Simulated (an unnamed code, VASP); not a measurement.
# BiSCl (1T BiSCl monolayer) in two plane-wave programs

One calculation is typed for both programs; each brings its own data sets. How far apart do they land? Of the first pair: The structure shown is the start of the unnamed-code relaxation below; VASP solves that cell, so the two are compared at the walk's first step.

Main program and level: unnamed code; plane waves, with VASP 6.6.1 beside it; PBE.

**1. The structure**

The cell holds 3 atoms: 1 Bi, 1 S and 1 Cl. Cell: a = 4.069 Å, b = 4.069 Å, c = 15.900 Å, α = 90.0°, β = 90.0°, γ = 120.0°. As first built, before any earlier steps moved the atoms or strained the cell (in the runner's words): own sheet built from covalent radii; start for a relaxation. Vacuum lies along c.

**2. The unnamed code: relaxation, PBE**

The unnamed code runs on its default PAW (the set named soft_2) files.

The two programs are compared at the cell with which this relaxation starts, whose forces are those of its first step.

The input, input.yaml:

```yaml
crystal:
  lattice:
    - [4.0685430629, 0.0, 0.0]
    - [-2.0342715315, 3.5234616489, 0.0]
    - [0.0, 0.0, 15.9]
  atoms:
    - { symbol: Bi, position: [0.0, 0.0, 0.507065909] }
    - { symbol: S, position: [0.3333333333, 0.6666666667, 0.5965709347] }
    - { symbol: Cl, position: [0.6666666667, 0.3333333333, 0.3963631563] }
kpoints:
  mp_grid: { grid: [7, 7, 1] }
scf:
  occupations: { method: fermi_dirac, width: 0.05 }
  max_iter: 100
hamiltonian:
  xc: pbe
relax:
  adjacent_minimum: "off"
  f_tol: 0.01
  max_steps: 60
  cell: { fix: [c, alpha, beta] }
```

Command:

```
> dft run input.yaml --threads 4 --pin off --max-ram 10240MiB --backend cpu --events-out ev --progress --plain --runs-dir out
```

Numbers of over 12 decimals in the logs are rounded to 6 here.

What it wrote:

```text
Engine: dft, x86_64-unknown-linux-gnu
Pseudopotentials: kind: paw
Pseudopotential: Bi, paw, valence charge 15, recommended cutoff 420 eV (normal), Bi.paw
Pseudopotential: S, paw, valence charge 6, recommended cutoff 420 eV (normal), S.paw
Pseudopotential: Cl, paw, valence charge 7, recommended cutoff 420 eV (normal), Cl.paw
Functional definition: PBE
  parameter kappa = 0.804
  parameter beta = 0.066725
  exchange = pbe_x(kappa = kappa, mu = beta*pi^2/3)
  correlation = pbe_c(beta = beta)
Crystal: 3 atoms, lattice volume = 227.932 Å³
Basis set: ecut = 420 eV, 4433 PW (Γ), exchange–correlation on 60×60×216 points (8 copies of the dense FFT grid, shifted against one another)
Bands: 18, of which v1, the nominal top of the filled ones, is band 14 counted from 1 (13 counted from 0)
Symmetry: 6 space group operations
Space group: P3m1 (ITA 156), of the structure as read, at distance tolerance 6.1e-5 Å
k-points: 8 of 49 (time reversal used)
Non-local potential: Bi, projectors of the file, l = 0: 2, l = 1: 2, l = 2: 2, l = 3: 2
Non-local potential: S, projectors of the file, l = 0: 2, l = 1: 2, l = 2: 2
Non-local potential: Cl, projectors of the file, l = 0: 2, l = 1: 2, l = 2: 2
PAW form: soft (Blöchl's): semilocal exchange-correlation on the pseudo side does not see the compensation charge
PAW one-centre angular grid: Bi, 590 points (default); XC on 64 Gauss nodes
PAW one-centre angular grid: S, 110 points (default); XC on 64 Gauss nodes
PAW one-centre angular grid: Cl, 110 points (default); XC on 64 Gauss nodes
Initial density: superposition of atomic densities (neutral atoms: chi_scale 0, normalization atom), corrected by the library's trained network
Initial wavefunctions: pseudopotential atomic-orbital guess
Functional: x = pbe(κ = 0.804, μ = 0.219515), c = pbe(β = 0.066725)
SCF iter   1: F=—  HF=-14380.051845 eV  |F-HF|=—  |Δ(HF+E_count)|=         —  Δρ=8.18e-4  dr2=1.74e-3  ethr=1.77e-3  ⟨swp⟩=7.4  Hψ=887  notcnv=0
preconditioner: auto → Resta (q_TF=auto, 1.924 Å⁻¹)  ε∞=2.2  [insulator: Δε(μ)=1.828 eV  Ē_g=9.638 eV  σ=0.050 eV  W_gap=1.00  n_scr=26 (ndim 8)  ℏωp=10.4 eV  f_vac=0.603  D(μ)=0.00/eV (n_scr^D=0)  ε∞_Penn≈2.2  vacuum switching on, ρ_ref=6.7e-3 e/Å³]
SCF iter   2: F=—  HF=-14380.054401 eV  |F-HF|=—  |Δ(HF+E_count)|=   2.56e-3  Δρ=4.11e-4  dr2=1.12e-3  ethr=6.23e-6  ⟨swp⟩=2.9  Hψ=382  notcnv=0
SCF iter   3: F=—  HF=-14380.054916 eV  |F-HF|=—  |Δ(HF+E_count)|=   5.15e-4  Δρ=3.90e-4  dr2=1.13e-3  ethr=4.02e-6  ⟨swp⟩=2.1  Hψ=196  notcnv=0
SCF iter   4: F=—  HF=-14380.055044 eV  |F-HF|=—  |Δ(HF+E_count)|=   1.27e-4  Δρ=1.01e-4  dr2=4.93e-5  ethr=4.02e-6  ⟨swp⟩=2.2  Hψ=187  notcnv=0
SCF iter   5: F=—  HF=-14380.055094 eV  |F-HF|=—  |Δ(HF+E_count)|=   5.03e-5  Δρ=4.65e-5  dr2=8.55e-6  ethr=1.76e-7  ⟨swp⟩=2.2  Hψ=193  notcnv=0
SCF iter   6: F=—  HF=-14380.055095 eV  |F-HF|=—  |Δ(HF+E_count)|=   1.07e-6  Δρ=1.51e-5  dr2=4.50e-7  ethr=3.05e-8  ⟨swp⟩=2.0  Hψ=197  notcnv=0
SCF iter   7: F=-14380.055096 eV  HF=-14380.055096 eV  |F-HF|=6.60e-8  |Δ(HF+E_count)|=   8.48e-7  Δρ=3.00e-6  dr2=2.82e-8  ethr=3.57e-10  ⟨swp⟩=5.8  Hψ=608  notcnv=0
SCF 1 converged in 7 iterations: F = -14380.055096 eV  dr2 = 2.82e-8
  greatest PAW one-centre occupation: 0.990 electrons in one spin orbital (limit 2), on the Bi atom at site 0 (counted from 0), in its partial waves of l = 2
relax step   1: F+E_penalty+E_count = -14380.05509581 eV  Δ(F+E_penalty+E_count) = +0.000e0 eV  max|allowed force component| = 2.250e-2 eV/Å  Δτ_max = 0.0000 Å  P = -0.008 GPa  Ω = 227.932 Å³  fix = [c, alpha, beta]  reactions: c -0.002 GPa  (7 SCF iters, dr2 threshold 1.00e-7 eV, accepted)
[...]
relax step   2: F+E_penalty+E_count = -14380.05509360 eV  Δ(F+E_penalty+E_count) = +2.209e-6 eV  max|allowed force component| = 2.283e-2 eV/Å  Δτ_max = 0.0027 Å  P = +0.013 GPa  Ω = 227.856 Å³  energy of the carried Pulay correction = +3.142e-6 eV  fix = [c, alpha, beta]  (5 SCF iters, dr2 threshold 3.17e-8 eV, rejected (line search))
[...]
relax step   3: F+E_penalty+E_count = -14380.05512408 eV  Δ(F+E_penalty+E_count) = -2.827e-5 eV  max|allowed force component| = 1.494e-3 eV/Å  Δτ_max = 0.0013 Å  P = -0.002 GPa  Ω = 227.878 Å³  energy of the carried Pulay correction = +2.221e-6 eV  fix = [c, alpha, beta]  reactions: c -0.000 GPa  (8 SCF iters, accepted)
[...]
relax step   4: F+E_penalty+E_count = -14380.05511997 eV  Δ(F+E_penalty+E_count) = +4.110e-6 eV  max|allowed force component| = 1.494e-3 eV/Å  Δτ_max = 0.0000 Å  P = -0.002 GPa  Ω = 227.878 Å³  fix = [c, alpha, beta]  reactions: c -0.000 GPa  stress off target by 3.58e-3 GPa on what of the cell is left free  SCF on the basis re-selected at this cell (its energy is not comparable with the rows above)  (6 SCF iters)
basis re-selected at this cell: Δ(F+E_penalty+E_count) = +4.110e-6 eV, ΔP = +0.000 GPa vs the last step (what re-selecting the basis moved, of the pressure what is left beyond the Pulay correction that the steps carried, after the strain that the cell walked since its last selection, with what the two solves' SCF thresholds leave and, on support functions, any second-order correction that the steps lacked; it is no m [...]
SCF converged after 6 iterations
Free energy (F): -14380.055120 eV
Harris-Foulkes:  -14380.055120 eV  (|F-HF|=0.00e0)
Internal energy: -14380.055120 eV  (E = F + TS)
E sigma→0 (E₀):  -14380.055120 eV
Fermi energy:    -1.539223 eV
--- Per-component energies (eV) ---
  E_band       = -383.866525
  E_kinetic    = 566.124277
  E_local      = -9019.852689  (includes V_loc(G=0)·N_el)
  E_nonlocal   = 619.683456
  E_hartree    = 4045.159720
  E_xc         = -355.361548
  E_vxc        = -353.031477  (∫ρ·V_xc dr)
  E_paw        = -11921.780169  (= ΣΔE_a)
  E_vpaw       = -287.109207  (= ΣTr[D̂ρ^β])
  E_aug_tail   = -0.000331  (compensation charges beyond the density's cutoff)
  E_ewald      = 1685.972166
  E_smearing   = -0.000000  (= −TS)
  E_closure    = -0.000000  (closes the sum)
  Σ components = -14380.055120   (vs F -14380.055120, Δ=0.00e0)
--- Forces (eV/Å), atoms counted from 1 ---
  atom   1  Bi    -0.00000000     0.00000000     0.00149392
  atom   2  S      0.00000000     0.00000000    -0.00075265
  atom   3  Cl    -0.00000000    -0.00000000    -0.00074068
  max |Σ_I F_I| component: 5.99e-7 eV/Å
--- Stress (GPa, compression-positive) ---
       -0.003579      -0.000000      -0.000000
       -0.000000      -0.003579       0.000000
       -0.000000       0.000000      -0.000174
  P = ⅓ Tr σ = -0.0024 GPa (-0.024 kbar)
--- Relaxed structure (3 steps of the walk, 2 accepted, 1 SCFs on fresh bases) ---
  F+E_penalty+E_count = -14380.05511997 eV   max|allowed force component| = 1.494e-3 eV/Å   (the final SCF, on the basis selected at the relaxed cell)
  cell:  # Å, volume = 227.8780 Å³
    - [4.068060, 2.8864009579824052e-11, 0]
    - [-2.034030, 3.523043, 0]
    - [0, 0, 15.9]
  atoms:
    - { symbol: Bi, position: [0, 0, 0.507150] }
    - { symbol: S, position: [0.333333, 0.666667, 0.596547] }
    - { symbol: Cl, position: [0.666667, 0.333333, 0.396302] }
```

Run time: 3 s. Hardware: 4 threads of Intel Xeon Platinum 8375C at 2.90GHz (Ice Lake), shared host; peak memory 0.6 GiB.

**3. VASP: single point, PBE, start cell, pair 1**

The same cell, functional, mesh and smearing now go to VASP, with its own data sets.

Lines of VASP's logs that name or quote its potential files are left out.

The input, INCAR:

```
SYSTEM = BiSCl
PREC = Accurate
ENCUT = 400
EDIFF = 1E-06
NELM = 120
ISMEAR = -1
SIGMA = 0.05
LREAL = .FALSE.
ALGO = Normal
GGA = PE
NBANDS = 20
LORBIT = 11
LWAVE = .FALSE.
LCHARG = .FALSE.
ISIF = 2
LASPH = .TRUE.
GGA_COMPAT = .FALSE.
EFERMI = MIDGAP
```

The input, POSCAR:

```
BiSCl
1.0
    4.0685430000      0.0000000000      0.0000000000
   -2.0342720000      3.5234620000      0.0000000000
    0.0000000000      0.0000000000     15.9000000000
Bi S Cl
1 1 1
Direct
    0.0000000000      0.0000000000      0.5070659119
    0.3333333333      0.6666666667      0.5965709434
    0.6666666667      0.3333333333      0.3963631447
```

The input, KPOINTS:

```
Automatic mesh
0
Gamma
7 7 1
0 0 0
```

PAW data sets: Bi_d, S and Cl (PBE family, release 64).

Command:

```
> mpirun -np 1 vasp_std
```

What it wrote:

```text
[banner, memory and clock lines left out]
running    1 mpi-ranks, on    1 nodes
 distrk:  each k-point on    1 cores,    1 groups
 distr:  one band on    1 cores,    1 groups

 POSCAR found type information on POSCAR BiS Cl
 POSCAR found :  3 types and       3 ions
 LDA part: xc-table for (Slater+PW92), standard interpolation
 POSCAR, INCAR and KPOINTS ok, starting setup
 FFT: planning ... GRIDC
 FFT: planning ... GRID_SOFT
 FFT: planning ... GRID
 WAVECAR not read
 entering main loop
       N       E                     dE             d eps       ncg     rms          rms(c)
DAV:   1     0.202359365839E+03    0.20236E+03   -0.11036E+04   376   0.926E+02
DAV:   2     0.105829441389E+02   -0.19178E+03   -0.18559E+03   424   0.246E+02
DAV:   3    -0.120455275488E+02   -0.22628E+02   -0.22492E+02   400   0.946E+01
DAV:   4    -0.126248245420E+02   -0.57930E+00   -0.57854E+00   412   0.189E+01
DAV:   5    -0.126430617945E+02   -0.18237E-01   -0.18236E-01   432   0.297E+00    0.569E+00
DAV:   6    -0.117766754326E+02    0.86639E+00   -0.32170E+00   436   0.976E+00    0.436E+00
DAV:   7    -0.117667092493E+02    0.99662E-02   -0.32583E-01   372   0.297E+00    0.234E+00
DAV:   8    -0.117695848978E+02   -0.28756E-02   -0.35420E-02   376   0.140E+00    0.522E-01
DAV:   9    -0.117705684202E+02   -0.98352E-03   -0.32380E-03   420   0.400E-01    0.175E-01
DAV:  10    -0.117710450644E+02   -0.47664E-03   -0.53561E-04   380   0.136E-01    0.805E-02
DAV:  11    -0.117715794533E+02   -0.53439E-03   -0.48424E-04   360   0.114E-01    0.203E-02
DAV:  12    -0.117717403435E+02   -0.16089E-03   -0.60756E-05   408   0.455E-02    0.176E-02
DAV:  13    -0.117718102996E+02   -0.69956E-04   -0.11687E-05   348   0.202E-02    0.792E-03
DAV:  14    -0.117719878242E+02   -0.17752E-03   -0.90142E-05   336   0.371E-02    0.111E-02
DAV:  15    -0.117719974530E+02   -0.96288E-05   -0.47684E-06   348   0.101E-02    0.415E-03
DAV:  16    -0.117720212523E+02   -0.23799E-04   -0.98739E-06   276   0.103E-02    0.360E-03
DAV:  17    -0.117720227509E+02   -0.14986E-05   -0.11847E-06   336   0.570E-03    0.246E-03
DAV:  18    -0.117720234392E+02   -0.68827E-06   -0.12049E-06   280   0.558E-03
   1 F= -.11772023E+02 E0= -.11772023E+02  d E =-.308955E-08
```

OUTCAR, selected parts (step 3):

```text
ion  position               nearest neighbor table
   1  0.000  0.000  0.507-   2 2.75   2 2.75   2 2.75   3 2.94   3 2.94   3 2.94
   2  0.333  0.667  0.597-   1 2.75   1 2.75   1 2.75
   3  0.667  0.333  0.396-   1 2.94   1 2.94   1 2.94

  LATTYP: Found a hexagonal cell.
 ALAT       =     4.0685430000
 C/A-ratio  =     3.9080329248

 Subroutine GETGRP returns: Found  6 space group operations
 (whereof  6 operations were pure point group operations)

The static configuration has the point symmetry C_3v.

 Found      8 irreducible k-points:

   k-points           NKPTS =      8   k-points in BZ     NKDIM =      8   number of bands    NBANDS=     20

   dimension x,y,z NGX =    28 NGY =   28 NGZ =  108
   dimension x,y,z NGXF=    56 NGYF=   56 NGZF=  216

   ENCUT  =  400.0 eV  29.40 Ry    5.42 a.u.   6.63  6.63 25.93*2*pi/ulx,y,z

   NELECT =      28.0000    total number of electrons

 k-points in reciprocal lattice and weights: Automatic mesh
   0.00000000  0.00000000  0.00000000       0.020
   0.14285714 -0.00000000  0.00000000       0.122
   0.28571429 -0.00000000  0.00000000       0.122
   0.42857143  0.00000000  0.00000000       0.122
   0.14285714  0.14285714  0.00000000       0.122
   0.28571429  0.14285714  0.00000000       0.245
   0.42857143  0.14285714  0.00000000       0.122
   0.28571429  0.28571429  0.00000000       0.122

 average (electrostatic) potential at core
       1-113.6936       2 -93.4447       3 -97.6323

 E-fermi :  -2.2995

 k-point     1 :       0.0000    0.0000    0.0000
  band No.  band energies     occupation
    ...
     10      -5.0004      2.00000
     11      -5.0004      2.00000
     12      -4.1728      2.00000
     13      -4.1728      2.00000
     14      -3.5327      2.00000
     15      -1.4450      0.00000
     16       0.0661      0.00000
     17       0.0661      0.00000
     18       3.0207      0.00000
     19       3.3725      0.00000
    ...

 k-point     2 :       0.1429   -0.0000    0.0000
  band No.  band energies     occupation
    ...
     10      -5.2019      2.00000
     11      -5.1418      2.00000
     12      -4.5016      2.00000
     13      -4.2430      2.00000
     14      -3.2733      2.00000
     15      -0.8645      0.00000
     16       0.0727      0.00000
     17       0.3505      0.00000
     18       3.3235      0.00000
     19       3.5356      0.00000
    ...

 k-point     3 :       0.2857   -0.0000    0.0000
  band No.  band energies     occupation
    ...
     10      -5.6076      2.00000
     11      -5.6031      2.00000
     12      -4.4815      2.00000
     13      -4.3715      2.00000
     14      -3.4978      2.00000
     15      -0.5253      0.00000
     16       0.8327      0.00000
     17       0.9162      0.00000
     18       3.5808      0.00000
     19       3.9992      0.00000
    ...

  Total       -0.0711232     -0.0711232     -0.0512576      0.0000000      0.0000000      0.0000000
  in kB       -0.4999383     -0.4999384     -0.3602995      0.0000001      0.0000000      0.0000000
  external PRESSURE =      -0.4533920 kB  Pullay stress =       0.0000000 kB

  energy-cutoff  :      400.00
  volume of cell :      227.93
      direct lattice vectors                 reciprocal lattice vectors
     4.068543000  0.000000000  0.000000000     0.245788234  0.141905922  0.000000000
    -2.034272000  3.523462000  0.000000000     0.000000000  0.283811774  0.000000000
     0.000000000  0.000000000 15.900000000     0.000000000  0.000000000  0.062893082

 POSITION                                       TOTAL-FORCE (eV/Angst)
 -----------------------------------------------------------------------------------
      0.00000      0.00000      8.06235         0.000000      0.000000      0.017581
     -0.00000      2.34897      9.48548         0.000000     -0.000000     -0.009933
      2.03427      1.17449      6.30217        -0.000000      0.000000     -0.007648
 -----------------------------------------------------------------------------------
    total drift:                                0.000000      0.000000     -0.000769

  FREE ENERGIE OF THE ION-ELECTRON SYSTEM (eV)
  ---------------------------------------------------
  free  energy   TOTEN  =       -11.7720234392 eV

  energy  without entropy=      -11.7720234361  energy(sigma->0) =      -11.77202344

 total charge
# of ion       s       p       d       tot
------------------------------------------
    1        1.651   0.942   9.971  12.563
    2        1.361   2.304   0.000   3.665
    3        1.607   3.483   0.000   5.090
--------------------------------------------------
tot          4.620   6.728   9.971  21.319

[... 3 further parts left out ...]
```

**4. Differences**

Known differences besides the potentials themselves: the cutoff is 420 eV in the unnamed code and 400 eV in VASP. Total energies have different zeros and are not compared.

The largest component of a force difference here is 5 meV/Å. Where the cell holds vacuum, a pressure given here is an average over it and none of the material.

**5. The unnamed code: relaxation, PBE**

This run makes the geometry at which the two programs are then compared.

The structure compared here is the end of the unnamed-code relaxation.

This is the run of step 2 again, met here at its other cell.

**6. VASP: single point, PBE, cell relaxed in part, pair 2**

The same cell, functional, mesh and smearing now go to VASP, with its own data sets.

Changes to INCAR since step 3:

```diff
@@ -2,3 +2,3 @@
 PREC = Accurate
-ENCUT = 400
+ENCUT = 500
 EDIFF = 1E-06
```

The input, POSCAR:

```
BiSCl
1.0
    4.0680601144      0.0000000000      0.0000000000
   -2.0340300572      3.5230434032      0.0000000000
    0.0000000000      0.0000000000     15.9000000000
Bi S Cl
1 1 1
Direct
    0.0000000000      0.0000000000      0.5071504416
    0.3333333333      0.6666666667      0.5965471072
    0.6666666667      0.3333333333      0.3963024512
```

KPOINTS is that of step 3.

Command:

```
> mpirun -np 1 vasp_std
```

What it wrote:

```text
[... set-up lines as in an earlier step ...]
 entering main loop
       N       E                     dE             d eps       ncg     rms          rms(c)
DAV:   1     0.231940071302E+03    0.23194E+03   -0.11923E+04   368   0.109E+03
DAV:   2     0.163255512526E+02   -0.21561E+03   -0.20997E+03   424   0.265E+02
DAV:   3    -0.117556931282E+02   -0.28081E+02   -0.27900E+02   412   0.108E+02
DAV:   4    -0.126133949313E+02   -0.85770E+00   -0.85673E+00   388   0.231E+01
[...]
DAV:  16    -0.117718609365E+02   -0.23541E-04   -0.10151E-05   276   0.103E-02    0.322E-03
DAV:  17    -0.117718622673E+02   -0.13308E-05   -0.11825E-06   336   0.584E-03    0.258E-03
DAV:  18    -0.117718630051E+02   -0.73780E-06   -0.13501E-06   280   0.617E-03
   1 F= -.11771863E+02 E0= -.11771863E+02  d E =-.302174E-08
```

OUTCAR, selected parts (step 6):

```text
  Total       -0.0531908     -0.0531908     -0.0411773      0.0000000      0.0000000     -0.0000000
  in kB       -0.3739769     -0.3739769     -0.2895115      0.0000000      0.0000000     -0.0000000
  external PRESSURE =      -0.3458218 kB  Pullay stress =       0.0000000 kB

 POSITION                                       TOTAL-FORCE (eV/Angst)
 -----------------------------------------------------------------------------------
      0.00000      0.00000      8.06369        -0.000000      0.000000     -0.003247
     -0.00000      2.34870      9.48510        -0.000000      0.000000      0.002442
      2.03403      1.17435      6.30121         0.000000     -0.000000      0.000805
 -----------------------------------------------------------------------------------
    total drift:                               -0.000000     -0.000000     -0.000299

  FREE ENERGIE OF THE ION-ELECTRON SYSTEM (eV)
  ---------------------------------------------------
  free  energy   TOTEN  =       -11.7718630051 eV

  energy  without entropy=      -11.7718630021  energy(sigma->0) =      -11.77186300

[... 1 part as in an earlier step ...]

[... 2 further parts left out ...]
[key lines of the parts left out:]
E-fermi :  -2.2989
```

**7. Comparison**

What differs besides the data sets and the points named for the pairs above, as far as they apply: the cutoff is 420 eV in the unnamed code and 500 eV in VASP; the unnamed code's pressure holds a Pulay correction, VASP's none. Total energies have different zeros and are not compared.

The two programs side by side:

| quantity | unnamed code | VASP | difference |
| --- | --- | --- | --- |
| pressure (GPa) | 0.00 | -0.03 | +0.03 |
| gap on the k mesh (eV) | 1.828 | 1.831 | -0.003 |

The largest component of a force difference here is 5 meV/Å. A gap on the mesh is an upper bound, since the band edges may lie between its points; neither run holds spin-orbit coupling, which can move the band edges of a compound of Bi. Where the cell holds vacuum, a pressure given here is an average over it and none of the material.

**8. Outcome**

```json
{
 "r.m.s. force difference (single point, PBE, start cell, pair 1)": "2.1 meV/Å",
 "difference in gap on the k mesh (single point, PBE, cell relaxed in part, pair 2)": "-0.0029 eV"
}
```

**Reading.** The r.m.s. force difference is 2.1 meV/Å (single point, PBE, start cell, pair 1), within the 12 meV/Å picked in this series as the mark of a large difference. How closely two codes agree says nothing of how well the functional describes the real material.

[Lines on the potential files, build, host, timing and source positions are cut from VASP's logs without a mark.]

[Logs are printed without paths, hosts, clocks, repeated set-up lines and the standing remarks that a program may print on its own settings, such as how far it seeks lower states.]

[Hosts, paths, dates, database ids (printed as entryN), source tags and the programs' standing remarks are cut or masked in the printed files.]

[VASP runs that did not converge can be left out without a line of their own.]
